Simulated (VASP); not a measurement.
HgSe (relaxed from the zinc blende structure, space group F-43m) is relaxed at rising pressure, each step from the one before. Symmetry mostly holds the structure type, and other phases were not tried. The mesh follows the cell, and a change of mesh leaves a small step in the series.

Input:

```cif
data_Hg4Se4
_chemical_formula_sum 'Hg4 Se4'
_space_group_name_H-M_alt 'F-43m'
_space_group_IT_number 216
_space_group_name_Hall 'F -4 2 3'
_cell_length_a 6.14589
_cell_length_b 6.14589
_cell_length_c 6.14589
_cell_angle_alpha 90.000
_cell_angle_beta 90.000
_cell_angle_gamma 90.000
loop_
_atom_site_label
_atom_site_type_symbol
_atom_site_symmetry_multiplicity
_atom_site_Wyckoff_symbol
_atom_site_fract_x
_atom_site_fract_y
_atom_site_fract_z
_atom_site_occupancy
Hg1 Hg 4 a 0.00000 0.00000 0.00000 1
Se1 Se 4 d 0.75000 0.75000 0.75000 1
```
(The calculation used a cell of 2 atoms; values per cell refer to that cell.)

These are PBEsol GGA, VASP's PBE PAW potentials (set 64) (plane waves; VASP 6.6.1) values and carry that method's errors. Numerical set-up: 500 eV cut-off, 10×10×10 Γ-centred mesh, first-order Methfessel-Paxton smearing of 0.10 eV, potentials Hg Se.

Unless said otherwise, spin-orbit coupling is left out, though it shifts the bands of the heavy elements here.

```tsv
P (GPa)	V (Å³/atom)	H − H(0) (eV/atom)	space group	gap on the mesh (eV)	k-mesh
0	29.02	0.000	F-43m	0.00	10×10×10
5	26.80	0.868	F-43m	0.00	11×11×11
10	25.30	1.680	F-43m	0.00	11×11×11
20	?	?	F-43m	0.00	11×11×11
30	21.83	4.594	F-43m	0.00	11×11×11
45	?	?	F-43m	0.00	12×12×12
```

Some entries are withheld; supply them.

- 20, V (Å³/atom): 23.25
- 20, H − H(0) (eV/atom): 3.190
- 45, V (Å³/atom): 20.30
- 45, H − H(0) (eV/atom): 6.562

Pressures at which the relaxation failed are left out.

The structure was generated: HgSe was put into the zinc blende type (F-43m), which need not be its known phase.
